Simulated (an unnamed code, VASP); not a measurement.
# Hf2CSO (Hf2COS MXene monolayer) in two plane-wave programs

One calculation is typed for both programs; each brings its own data sets. How far apart do they land? The cell is taken from a series of runs on this material, whose earlier steps may have relaxed, scaled, displaced or heated it; both programs get it as it stands.

Main program and level: unnamed code; plane waves, with VASP 6.6.1 beside it; PBE with D3(BJ).

## Step 1: Starting point

The cell holds 5 atoms: 1 S, 2 Hf, 1 C and 1 O. Cell: a = 3.330 Å, b = 3.330 Å, c = 23.195 Å, α = 90.0°, β = 90.0°, γ = 120.0°. Vacuum lies along c.

Coordinates:

```xyz
5
Lattice="3.3299 0.0000 0.0000 -1.6650 2.8838 0.0000 0.0000 0.0000 23.1954" Properties=species:S:1:pos:R:3
S     0.0000    1.9225    9.0000
Hf    1.6650    0.9613   10.5947
Hf    0.0000    1.9225   13.2892
C     3.3299    0.0000   11.9122
O     1.6650    0.9613   14.1954
```

## Step 2: VASP: single point, PBE with D3(BJ)

A single point takes one fixed geometry, so differences don't come from the geometry; what else differs is listed under the comparison.

Lines of VASP's logs that name or quote its potential files are left out.

INCAR reads:

```
SYSTEM = Hf2CSO
PREC = Accurate
ENCUT = 520
EDIFF = 1E-06
NELM = 120
ISMEAR = -1
SIGMA = 0.02585
LREAL = .FALSE.
ALGO = Normal
GGA = PE
IVDW = 12
NBANDS = 24
LASPH = .TRUE.
LORBIT = 11
LWAVE = .FALSE.
LCHARG = .FALSE.
ISIF = 2
LDIPOL = .TRUE.
IDIPOL = 3
DIPOL = 0.5 0.5 0.509
LVHAR = .TRUE.
GGA_COMPAT = .FALSE.
NELMDL = -8
KPAR = 2
```

POSCAR reads:

```
Hf2CSO
1.0
    3.3299304728      0.0000000000      0.0000000000
   -1.6649652364      2.8838043823      0.0000000000
    0.0000000000      0.0000000000     23.1953805079
S Hf C O
1 2 1 1
Direct
    0.3333333333      0.6666666667      0.3880082932
    0.6666666666      0.3333333334      0.4567601840
    0.3333333333      0.6666666667      0.5729228768
    1.0000000000      0.0000000000      0.5135581041
    0.6666666666      0.3333333334      0.6119917068
```

KPOINTS reads:

```
Automatic mesh
0
Gamma
18 18 1
0 0 0
```

PAW data sets: S, Hf_pv, C and O (PBE family, release 64).

Command:

```console
$ mpirun -np 2 vasp_std
```

Numbers of over 12 decimals in the logs are rounded to 6 here.

Output:

```text
[banner, memory and clock lines left out]
running    2 mpi-ranks, on    1 nodes
 distrk:  each k-point on    1 cores,    2 groups
 distr:  one band on    1 cores,    1 groups

 POSCAR found type information on POSCAR S HfC O
 POSCAR found :  4 types and       5 ions
 LDA part: xc-table for (Slater+PW92), standard interpolation
 POSCAR, INCAR and KPOINTS ok, starting setup
 FFT: planning ... GRIDC
 FFT: planning ... GRID_SOFT
 FFT: planning ... GRID
 WAVECAR not read
 entering main loop
       N       E                     dE             d eps       ncg     rms          rms(c)
DAV:   1     0.223680460441E+03    0.22368E+03   -0.18074E+04  2120   0.123E+03
DAV:   2    -0.297250884044E+02   -0.25341E+03   -0.24770E+03  2336   0.280E+02
DAV:   3    -0.535111710942E+02   -0.23786E+02   -0.23523E+02  2312   0.788E+01
DAV:   4    -0.541169859627E+02   -0.60581E+00   -0.60474E+00  2456   0.139E+01
DAV:   5    -0.541327531785E+02   -0.15767E-01   -0.15763E-01  2392   0.199E+00
DAV:   6    -0.541334369210E+02   -0.68374E-03   -0.68370E-03  2536   0.395E-01
DAV:   7    -0.541334567941E+02   -0.19873E-04   -0.19872E-04  2408   0.638E-02
DAV:   8    -0.541334579149E+02   -0.11208E-05   -0.11211E-05  2136   0.143E-02    0.779E+01
DAV:   9    -0.471762762906E+02    0.69572E+01   -0.34846E+01  2176   0.301E+01    0.593E+01
DAV:  10    -0.475600097957E+02   -0.38373E+00   -0.98205E+00  2488   0.227E+01    0.827E+00
DAV:  11    -0.470166832716E+02    0.54333E+00   -0.68194E+00  2520   0.134E+01    0.420E+00
DAV:  12    -0.469209352555E+02    0.95748E-01   -0.11156E+00  2440   0.666E+00    0.306E+00
DAV:  13    -0.469257110187E+02   -0.47758E-02   -0.16609E-01  2360   0.237E+00    0.155E+00
DAV:  14    -0.469211646797E+02    0.45463E-02   -0.46373E-02  2312   0.128E+00    0.761E-01
[...]
DAV:  23    -0.469218913262E+02   -0.41913E-04   -0.10656E-06  1776   0.441E-03    0.564E-03
DAV:  24    -0.469219162653E+02   -0.24939E-04   -0.53261E-07  1728   0.292E-03    0.230E-03
DAV:  25    -0.469219378034E+02   -0.21538E-04   -0.75552E-07  1640   0.281E-03    0.202E-03
DAV:  26    -0.469219419733E+02   -0.41699E-05   -0.11863E-07  1576   0.136E-03    0.189E-03
DAV:  27    -0.469219442420E+02   -0.22687E-05   -0.10481E-07  1576   0.110E-03    0.949E-04
DAV:  28    -0.469219456230E+02   -0.13810E-05   -0.44197E-08  1544   0.818E-04    0.491E-04
DAV:  29    -0.469219469639E+02   -0.13409E-05   -0.38766E-08  1464   0.700E-04    0.451E-04
DAV:  30    -0.469219477934E+02   -0.82957E-06   -0.27187E-08  1448   0.706E-04
   1 F= -.48095962E+02 E0= -.48095074E+02  d E =-.177681E-02
```

From OUTCAR (step 2):

```text
ion  position               nearest neighbor table
   1  0.333  0.667  0.388-   2 2.50   2 2.50   2 2.50
   2  0.667  0.333  0.457-   4 2.33   4 2.33   4 2.33   1 2.50   1 2.50   1 2.50   3 3.31   3 3.31
                             3 3.31
   3  0.333  0.667  0.573-   5 2.13   5 2.13   5 2.13   4 2.36   4 2.36   4 2.36   2 3.31   2 3.31
                             2 3.31
   4  0.000  0.000  0.514-   2 2.33   2 2.33   2 2.33   3 2.36   3 2.36   3 2.36
   5  0.667  0.333  0.612-   3 2.13   3 2.13   3 2.13

  LATTYP: Found a hexagonal cell.
 ALAT       =     3.3299304728
 C/A-ratio  =     6.9657251697

 Subroutine GETGRP returns: Found  6 space group operations
 (whereof  6 operations were pure point group operations)

The static configuration has the point symmetry C_3v.

 Found     37 irreducible k-points:

   k-points           NKPTS =     37   k-points in BZ     NKDIM =     37   number of bands    NBANDS=     24

   dimension x,y,z NGX =    28 NGY =   28 NGZ =  180
   dimension x,y,z NGXF=    56 NGYF=   56 NGZF=  360

   ENCUT  =  520.0 eV  38.22 Ry    6.18 a.u.   6.19  6.19 43.13*2*pi/ulx,y,z

   NELECT =      36.0000    total number of electrons

 k-points in reciprocal lattice and weights: Automatic mesh
   0.00000000  0.00000000  0.00000000       0.003
   0.05555556 -0.00000000  0.00000000       0.019
   0.11111111 -0.00000000  0.00000000       0.019
   0.16666667  0.00000000  0.00000000       0.019
   0.22222222 -0.00000000  0.00000000       0.019
   0.27777778 -0.00000000  0.00000000       0.019
   0.33333333  0.00000000  0.00000000       0.019
   0.38888889  0.00000000  0.00000000       0.019
   0.44444444 -0.00000000  0.00000000       0.019
[...]
0.33333333  0.27777778  0.00000000       0.037
   0.33333333  0.33333333  0.00000000       0.006

 dipolmoment           0.000000      0.000000     -0.068882 electrons x Angstroem

 average (electrostatic) potential at core
       1 -92.4917       2 -43.7763       3 -44.7433       4 -55.5311       5 -77.8791

 E-fermi :  -1.8185

 k-point     1 :       0.0000    0.0000    0.0000
  band No.  band energies     occupation
    ...
     12      -7.2071      2.00000
     13      -5.8213      2.00000
     14      -3.9944      2.00000
     15      -3.9944      2.00000
     16      -3.1196      2.00000
     17      -1.6435      0.00229
     18      -1.6435      0.00229
     19      -0.2132      0.00000
     20      -0.2132      0.00000
     21      -0.1066      0.00000
    ...

 k-point     2 :       0.0556   -0.0000    0.0000
  band No.  band energies     occupation
    ...
     14      -4.1828      2.00000
     15      -3.9869      2.00000
     16      -2.9998      2.00000
     17      -1.9865      1.99699
     18      -1.8040      0.72733
     19      -0.3025      0.00000
     20      -0.0390      0.00000
     21       0.1143      0.00000
     22       1.3773      0.00000
     23       1.5017      0.00000
    ...

 k-point     3 :       0.1111   -0.0000    0.0000
  band No.  band energies     occupation
    ...
     14      -4.4956      2.00000
     15      -3.9727      2.00000
     16      -3.0093      2.00000
     17      -2.5542      2.00000
     18      -2.1212      1.99998
     19      -0.5280      0.00000
     20       0.3056      0.00000
     21       0.4826      0.00000
     22       1.4216      0.00000
     23       1.5207      0.00000
    ...

 Edisp (eV)   -1.17401

  Total      -0.59196    -0.59196    -0.47227     0.00000     0.00000    -0.00000
  in kB      -4.25797    -4.25797    -3.39699     0.00000     0.00000    -0.00000
  external pressure =       -3.97 kB  Pullay stress =        0.00 kB

  energy-cutoff  :      520.00
  volume of cell :      222.74
      direct lattice vectors                 reciprocal lattice vectors
     3.329930473  0.000000000  0.000000000     0.300306570  0.173382079  0.000000000
    -1.664965236  2.883804382  0.000000000     0.000000000  0.346764159  0.000000000
     0.000000000  0.000000000 23.195380508     0.000000000  0.000000000  0.043112033

 POSITION                                       TOTAL-FORCE (eV/Angst)
 -----------------------------------------------------------------------------------
     -0.00000      1.92254      9.00000        -0.000000      0.000000      0.068848
      1.66497      0.96127     10.59473         0.000000      0.000000     -0.019847
     -0.00000      1.92254     13.28916        -0.000000      0.000000      0.081532
      0.00000      0.00000     11.91218        -0.000000      0.000000      0.029487
      1.66497      0.96127     14.19538         0.000000     -0.000000     -0.160021
 -----------------------------------------------------------------------------------
    total drift:                                0.000001     -0.000000     -0.000741

  FREE ENERGIE OF THE ION-ELECTRON SYSTEM (eV)
  ---------------------------------------------------
  free  energy   TOTEN  =       -48.0959619699 eV

  energy  without entropy=      -48.0941851568  energy(sigma->0) =      -48.09507356

 vacuum level on the upper side and lower side of the slab         2.863         4.161

 total charge
# of ion       s       p       d       tot
------------------------------------------
    1        1.354   2.421   0.000   3.774
    2        0.321   6.621   1.607   8.549
    3        0.306   6.590   1.512   8.407
    4        0.864   1.525   0.000   2.389
    5        1.565   3.473   0.000   5.038
--------------------------------------------------
tot          4.410  20.629   3.119  28.157

[... 3 further parts left out ...]
```

Harder data sets than Hf_pv exist (the GW ones), and pressures, volumes and forces can shift noticeably with them.

## Step 3: unnamed code: single point, PBE with D3(BJ)

The unnamed code runs on its default PAW (the set named soft_2) files.

The same cell, functional, mesh and smearing now go to the unnamed code, which takes its cutoff from its data sets.

input.yaml reads:

```yaml
crystal:
  lattice:
    - [3.3299304728, 0.0, 0.0]
    - [-1.6649652364, 2.8838043823, 0.0]
    - [0.0, 0.0, 23.1953805079]
  atoms:
    - { symbol: S, position: [0.3333333333, 0.6666666667, 0.3880082932] }
    - { symbol: Hf, position: [0.6666666667, 0.3333333333, 0.456760184] }
    - { symbol: C, position: [0.0, 0.0, 0.5135581041] }
    - { symbol: Hf, position: [0.3333333333, 0.6666666667, 0.5729228768] }
    - { symbol: O, position: [0.6666666667, 0.3333333333, 0.6119917068] }
kpoints:
  mp_grid: { grid: [18, 18, 1] }
  band_path:
    path: [[0, 0, 0], [0.5, 0, 0], [0.33333333, 0.33333333, 0], [0, 0, 0]]
    npoints: 16
hamiltonian:
  xc: pbe
  dispersion: d3bj
scf:
  occupations: { method: fermi_dirac, width: 0.02585 }
  convergence: { dr2_threshold: 1.0e-10 }
efield:
  axis: 3
  dipole_correction: true
  ramp_position: 0.97
  ramp_width: 0.06
  amplitude: 0
output:
  dos: { projected: true, e_range: [-6, 5] }
  write_potential: true
  write_density: true
  volumetric_format: npy
  elf: true
```

Command:

```console
$ dft run input.yaml --threads 2 --pin off --max-ram 3072MiB --backend cpu --events-out ev --progress --plain --runs-dir out
```

Output:

```text
Engine: dft, aarch64-unknown-linux-gnu
Pseudopotentials: kind: paw
Pseudopotential: S, paw, valence charge 6, recommended cutoff 420 eV (normal), S.paw
Pseudopotential: Hf, paw, valence charge 26, recommended cutoff 420 eV (normal), Hf.paw
Pseudopotential: C, paw, valence charge 4, recommended cutoff 420 eV (normal), C.paw
Pseudopotential: O, paw, valence charge 6, recommended cutoff 420 eV (normal), O.paw
Functional definition: PBE
  parameter kappa = 0.804
  parameter beta = 0.066725
  exchange = pbe_x(kappa = kappa, mu = beta*pi^2/3)
  correlation = pbe_c(beta = beta)
Crystal: 5 atoms, lattice volume = 222.742 Å³
Basis set: ecut = 420 eV, 4397 PW (Γ)
Bands: 41, of which v1, the nominal top of the filled ones, is band 34 counted from 1 (33 counted from 0)
Symmetry: 6 space group operations
Space group: P3m1 (ITA 156), of the structure as read, at distance tolerance 6.1e-5 Å
k-points: 37 of 324 (time reversal used)
Non-local potential: S, projectors of the file, l = 0: 2, l = 1: 2, l = 2: 2
Non-local potential: Hf, projectors of the file, l = 0: 3, l = 1: 2, l = 2: 2, l = 3: 3
Non-local potential: C, projectors of the file, l = 0: 2, l = 1: 2, l = 2: 1
Non-local potential: O, projectors of the file, l = 0: 2, l = 1: 2, l = 2: 1
PAW form: soft (Blöchl's): semilocal exchange-correlation on the pseudo side does not see the compensation charge
PAW one-centre angular grid: S, 110 points (default); XC on 64 Gauss nodes
PAW one-centre angular grid: Hf, 590 points (default); XC on 64 Gauss nodes
PAW one-centre angular grid: C, 110 points (default); XC on 64 Gauss nodes
PAW one-centre angular grid: O, 110 points (default); XC on 64 Gauss nodes
Initial density: superposition of atomic densities (neutral atoms: chi_scale 0, normalization atom), corrected by the library's trained network
Initial wavefunctions: pseudopotential atomic-orbital guess
Functional: x = pbe(κ = 0.804, μ = 0.219515), c = pbe(β = 0.066725)
SCF iter   1: F=—  HF=-33170.410022 eV  |F-HF|=—  |Δ(HF+E_count)|=         —  Δρ=2.77e-3  dr2=6.53e-2  ethr=1.77e-3  p=0.084 e·Å  D=6.85e-2 V/Å  ΔV_dip=-1.59 eV  dr2_dipole=1.49e-2  V_vac-E_F(+/−)=4.63/6.21 eV  ⟨swp⟩=8.3  Hψ=6737  notcnv=0  defer=2
efield: sawtooth ramp at fractional position 0.9700 (set: `efield.ramp_position`, or a place that a band, a saddle search or an elastic batch's reference lends), width 0.0600; the density the first Hamiltonian is built on has a dipole p = 0.084 e·Å; the dipole correction subtracts the counter field D = 6.85e-2 V/Å, which shifts the + side's vacuum level by -1.59 eV against the − side's; the planar-averaged density in the ramp window peaks in size at 7.8e-6 e/Å³
preconditioner: auto → LDOS  [metal: Δε(μ)=0.058 eV  Ē_g=16.853 eV  σ=0.026 eV  W_gap=0.49  n_scr=34 (ndim 8)  ℏωp=19.9 eV  f_vac=0.658  D(μ)=0.74/eV (n_scr^D=4)  β→1.0]
SCF iter   2: F=—  HF=-33170.410954 eV  |F-HF|=—  |Δ(HF+E_count)|=   9.32e-4  Δρ=1.91e-3  dr2=2.01e-2  ethr=9.61e-5  p=0.062 e·Å  D=5.00e-2 V/Å  ΔV_dip=-1.16 eV  dr2_dipole=3.64e-3  V_vac-E_F(+/−)=4.68/5.84 eV  ⟨swp⟩=3.9  Hψ=3429  notcnv=0  defer=53
SCF iter   3: F=—  HF=-33170.407026 eV  |F-HF|=—  |Δ(HF+E_count)|=   3.93e-3  Δρ=5.79e-4  dr2=1.15e-3  ethr=2.96e-5  p=0.074 e·Å  D=5.98e-2 V/Å  ΔV_dip=-1.39 eV  dr2_dipole=1.36e-4  V_vac-E_F(+/−)=4.63/6.01 eV  ⟨swp⟩=2.6  Hψ=2887  notcnv=0  defer=53
SCF iter   4: F=—  HF=-33170.406722 eV  |F-HF|=—  |Δ(HF+E_count)|=   3.04e-4  Δρ=1.48e-4  dr2=5.31e-5  ethr=1.69e-6  p=0.071 e·Å  D=5.76e-2 V/Å  ΔV_dip=-1.34 eV  dr2_dipole=1.73e-6  V_vac-E_F(+/−)=4.64/5.98 eV  ⟨swp⟩=3.1  Hψ=3161  notcnv=0  defer=53
SCF iter   5: F=—  HF=-33170.406733 eV  |F-HF|=—  |Δ(HF+E_count)|=   1.06e-5  Δρ=4.46e-5  dr2=3.34e-6  ethr=7.80e-8  p=0.071 e·Å  D=5.78e-2 V/Å  ΔV_dip=-1.34 eV  dr2_dipole=9.15e-8  V_vac-E_F(+/−)=4.64/5.98 eV  ⟨swp⟩=3.3  Hψ=3275  notcnv=0  defer=53
SCF iter   6: F=—  HF=-33170.406649 eV  |F-HF|=—  |Δ(HF+E_count)|=   8.40e-5  Δρ=1.47e-5  dr2=1.03e-6  ethr=4.92e-9  p=0.071 e·Å  D=5.79e-2 V/Å  ΔV_dip=-1.34 eV  dr2_dipole=4.80e-10  V_vac-E_F(+/−)=4.64/5.98 eV  ⟨swp⟩=2.6  Hψ=2823  notcnv=0  defer=53
SCF iter   7: F=—  HF=-33170.406650 eV  |F-HF|=—  |Δ(HF+E_count)|=   1.12e-6  Δρ=5.35e-6  dr2=6.77e-8  ethr=1.51e-9  p=0.071 e·Å  D=5.79e-2 V/Å  ΔV_dip=-1.34 eV  dr2_dipole=8.35e-9  V_vac-E_F(+/−)=4.64/5.98 eV  ⟨swp⟩=2.9  Hψ=2671  notcnv=0  defer=53
SCF iter   8: F=—  HF=-33170.406650 eV  |F-HF|=—  |Δ(HF+E_count)|=   7.95e-8  Δρ=1.79e-6  dr2=5.21e-9  ethr=9.96e-11  p=0.071 e·Å  D=5.79e-2 V/Å  ΔV_dip=-1.34 eV  dr2_dipole=3.11e-12  V_vac-E_F(+/−)=4.64/5.98 eV  ⟨swp⟩=2.5  Hψ=2442  notcnv=0  defer=53
SCF iter   9: F=—  HF=-33170.406650 eV  |F-HF|=—  |Δ(HF+E_count)|=   1.38e-8  Δρ=4.54e-7  dr2=3.13e-10  ethr=7.66e-12  p=0.071 e·Å  D=5.79e-2 V/Å  ΔV_dip=-1.34 eV  dr2_dipole=1.27e-12  V_vac-E_F(+/−)=4.64/5.98 eV  ⟨swp⟩=2.3  Hψ=2588  notcnv=0  defer=53
SCF iter  10: F=-33170.406650 eV  HF=-33170.406650 eV  |F-HF|=3.49e-10  |Δ(HF+E_count)|=   1.45e-9  Δρ=1.50e-7  dr2=2.74e-11  ethr=1.00e-12  p=0.071 e·Å  D=5.79e-2 V/Å  ΔV_dip=-1.34 eV  dr2_dipole=5.37e-15  V_vac-E_F(+/−)=4.64/5.98 eV  ⟨swp⟩=11.8  Hψ=5779  notcnv=0
SCF 1 converged in 10 iterations: F = -33170.406650 eV  dr2 = 2.74e-11
  greatest PAW one-centre occupation: 0.999 electrons in one spin orbital (limit 2), on the Hf atom at site 3 (counted from 0), in its partial waves of l = 0
NSCF: frozen V_eff on 49 k-points
efield: sawtooth ramp at fractional position 0.9700 (kept from the solve that this one continues, or follows in the run), width 0.0600; the density the first Hamiltonian is built on has a dipole p = 0.071 e·Å; the dipole correction subtracts the counter field D = 5.79e-2 V/Å, which shifts the + side's vacuum level by -1.34 eV against the − side's; the planar-averaged density in the ramp window peaks in size at 1.8e-6 e/Å³
WARN: The output density's exchange-correlation potential varies sharply where the density is thin. Do not read a vacuum level from v_tot or v_xc, or from such a field of the output density. On a cell that repeats whose density bears no net charge and no dipole along the vacuum's axis use v_es (v_loc + v_h of the components); under efield.dipole_correction with no amplitude use v_es + v_field, which holds any externa [...]
SCF converged after 10 iterations
Free energy (F): -33170.406650 eV
Harris-Foulkes:  -33170.406650 eV  (|F-HF|=3.49e-10)
Internal energy: -33170.404966 eV  (E = F + TS)
E sigma→0 (E₀):  -33170.405808 eV
Entropy (-TS):   -0.001683 eV (-0.337 meV/atom)
Fermi energy:    1.509448 eV
Dipole field:    D = 0.057867 V/Å  (p = 0.071231 e·Å, saw-weighted, corrected)
Work function:   Φ+ = 4.6395 eV   Φ− = 5.9818 eV
Levels:          The Fermi level and band energies are counted from a zero that moves with the ramp; work functions are not
--- Per-component energies (eV) ---
  E_band       = -991.639298
  E_kinetic    = 1214.602173
  E_local      = -106123.611246  (includes V_loc(G=0)·N_el)
  E_nonlocal   = -2383.889884
  E_hartree    = 52138.341144
  E_xc         = -819.836177
  E_vxc        = -774.634733  (∫ρ·V_xc dr)
  E_paw        = -14712.087660  (= ΣΔE_a)
  E_vpaw       = 2800.314569  (= ΣTr[D̂ρ^β])
  E_aug_tail   = 0.002424  (compensation charges beyond the density's cutoff)
  E_efield     = 0.002061  (sawtooth field / dipole correction)
  E_vefield    = -1.104563  (∫n·V_field dr)
  E_ewald      = 37517.246362
  E_disp       = -1.174163  (pairwise vdW)
  E_smearing   = -0.001683  (= −TS)
  E_closure    = 0.000000  (closes the sum)
  Σ components = -33170.406650   (vs F -33170.406650, Δ=0.00e0)
--- Band table (eV; the first three rows and the last of 37) ---
  k-point 0: bands = [... 30 lower, -0.6829, 0.2383, 1.7027, 1.7027, 3.1024, 3.1024, 3.2177, 4.6445, ... 3 higher]
  k-point 1: bands = [... 30 lower, -0.6749, 0.3530, 1.3548, 1.5375, 3.0185, 3.2799, 3.4367, 4.6829, ... 3 higher]
  k-point 2: bands = [... 30 lower, -0.6594, 0.3387, 0.7821, 1.2138, 2.7942, 3.6278, 3.8063, 4.7345, ... 3 higher]
  k-point 36: bands = [... 30 lower, -1.9378, -1.2252, -0.8861, -0.8508, 3.7752, 4.2492, 4.8335, 5.4596, ... 3 higher]
```

Elapsed: 26 s, on 2 threads of Arm Neoverse V2, shared host; peak memory 0.67 GiB.

## Step 4: Comparison

Known differences besides the potentials themselves: the data sets hold 68 valence electrons in the unnamed code (on its default PAW (the set named soft_2) files) and 36 in VASP; the cutoff is 420 eV in the unnamed code and 520 eV in VASP. Total energies have different zeros and are not compared.

Compared:

| quantity | unnamed code | VASP | difference |
| --- | --- | --- | --- |
| work function, lower of the two faces (eV) | 4.64 | 4.68 | -0.04 |
| work function, higher of the two faces (eV) | 5.98 | 5.98 | 0.00 |

Where the cell holds vacuum, a pressure given here is an average over it and none of the material.

## Step 5: Outcome

| Quantity | Value |
| --- | --- |
| difference in work function, lower of the two faces (single point, PBE with D3(BJ)) | -0.042 eV |

**Reading.** The difference in work function, lower of the two faces is -0.042 eV (single point, PBE with D3(BJ)). The data sets hold unlike numbers of valence electrons (68 in the unnamed code and 36 in VASP), so part of the differences may come from the potentials. How closely two codes agree says nothing of how well the functional describes the real material.

[Lines on the potential files, build, host, timing and source positions are cut from VASP's logs without a mark.]

[Logs are printed without paths, hosts, clocks, repeated set-up lines and the standing remarks that a program may print on its own settings, such as how far it seeks lower states.]

[Hosts, paths, dates, database ids (printed as entryN), source tags and the programs' standing remarks are cut or masked in the printed files.]

[VASP runs that did not converge can be left out without a line of their own.]
